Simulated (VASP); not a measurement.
Level of theory: LDA (Ceperley-Alder, Perdew-Zunger), VASP's LDA PAW potentials (set 64) (plane waves; VASP).

VASP ran on this input.

File KPOINTS:
```
k-points along high-symmetry lines
10
Line-mode
Reciprocal
  0.000000   0.000000   0.000000 ! GAMMA
  0.500000   0.000000   0.000000 ! M

  0.500000   0.000000   0.000000 ! M
  0.333333   0.333333   0.000000 ! K

  0.333333   0.333333   0.000000 ! K
  0.000000   0.000000   0.000000 ! GAMMA

  0.000000   0.000000   0.000000 ! GAMMA
  0.000000   0.000000   0.500000 ! A

  0.000000   0.000000   0.500000 ! A
  0.500000   0.000000   0.500000 ! L

  0.500000   0.000000   0.500000 ! L
  0.333333   0.333333   0.500000 ! H

  0.333333   0.333333   0.500000 ! H
  0.000000   0.000000   0.500000 ! A

  0.500000   0.000000   0.500000 ! L
  0.500000   0.000000   0.000000 ! M

  0.333333   0.333333   0.500000 ! H
  0.333333   0.333333   0.000000 ! K
```

### INCAR
```
SYSTEM = Sr(CdP)2
PREC = Accurate; ENCUT = 400; LREAL = F
LASPH = T; ICHARG = 11
EDIFF = 1E-7; NELM = 100; ALGO = Normal
LMAXMIX = 4
ISMEAR = 0; SIGMA = 0.05
LWAVE = F; LCHARG = F; LORBIT = 11
```

File POSCAR:
```
Sr(CdP)2
14.1723080
  0.3007688471   0.0000000000   0.0000000000
 -0.1503844235   0.2604734578   0.0000000000
  0.0000000000   0.0000000000   0.5000000027
Sr Cd P
1 2 2
Cartesian
  0.0000000000   0.0000000000   0.0000000000
 -0.0000001504   0.1736490587   0.3175450895
  0.1503845739   0.0868243991   0.1824549132
  0.1503845739   0.0868243991   0.3744669284
 -0.0000001504   0.1736490587   0.1255330743
```

POTCAR, in this order: Sr_sv Cd P (LDA.64 set). Program: vasp_std. Read from the step before: CHGCAR.

What VASP printed:

**OSZICAR**
```
       N       E                     dE             d eps       ncg     rms          rms(c)
DAV:   1     0.256111771967E+03    0.25611E+03   -0.19275E+04  4680   0.130E+03
DAV:   2    -0.440321068397E+01   -0.26051E+03   -0.25578E+03  5040   0.347E+02
DAV:   3    -0.188057435909E+02   -0.14403E+02   -0.14203E+02  6704   0.763E+01
DAV:   4    -0.191129695104E+02   -0.30723E+00   -0.30687E+00  6706   0.799E+00
DAV:   5    -0.191189690256E+02   -0.59995E-02   -0.59965E-02  6312   0.947E-01
DAV:   6    -0.191190744710E+02   -0.10545E-03   -0.10544E-03  6344   0.112E-01
DAV:   7    -0.191190774317E+02   -0.29607E-05   -0.29608E-05  6566   0.162E-02
DAV:   8    -0.191190774900E+02   -0.58381E-07   -0.58398E-07  5202   0.222E-03
   1 F= -.19119077E+02 E0= -.19119077E+02  d E =-.118803E-17
```

### OUTCAR
```
 val. band max:        3.7318175854   @ k =   0.0000   0.0000   0.0000

 cond. band min:       4.5658584153   @ k =   0.0000   0.0000   0.0000



 k-point     1 :       0.0000    0.0000    0.0000
  band No.  band energies     occupation
      1     -30.9807      2.00000
      2     -13.3082      2.00000
      3     -13.0816      2.00000
      4     -13.0816      2.00000
      5      -7.5149      2.00000
      6      -6.8626      2.00000
      7      -5.3423      2.00000
      8      -5.3423      2.00000
      9      -5.3124      2.00000
     10      -5.3124      2.00000
     11      -4.9177      2.00000
     12      -4.9176      2.00000
     13      -4.7522      2.00000
     14      -4.5509      2.00000
     15      -4.5509      2.00000
     16      -4.3715      2.00000
     17      -1.2735      2.00000
     18       2.4127      2.00000
     19       2.4127      2.00000
     20       3.5995      2.00000
     21       3.7318      2.00000
     22       3.7318      2.00000
     23       4.5659      0.00000
     24       4.7206      0.00000
     25       6.0404      0.00000
     26       6.5167      0.00000

 k-point     2 :       0.0556    0.0000    0.0000
  band No.  band energies     occupation
      1     -30.9803      2.00000
      2     -13.3058      2.00000
      3     -13.0900      2.00000
      4     -13.0832      2.00000
      5      -7.4929      2.00000
      6      -6.8613      2.00000
      7      -5.3391      2.00000
      8      -5.3379      2.00000
      9      -5.3062      2.00000
     10      -5.3062      2.00000
     11      -4.9248      2.00000
     12      -4.9184      2.00000
     13      -4.7516      2.00000
     14      -4.5625      2.00000
     15      -4.5515      2.00000
     16      -4.3518      2.00000
     17      -1.2334      2.00000
     18       2.1947      2.00000
     19       2.3877      2.00000
     20       3.3599      2.00000
     21       3.6103      2.00000
     22       3.6566      2.00000
     23       4.7987      0.00000
...
```

The density is held fixed in this step, so its total energy and stress have no physical meaning.

The structure comes from a computed database's Cd2SrP2 entry (P-3m1); how it stands against other phases isn't given here. It was relaxed first, which changed the volume by -7 %.
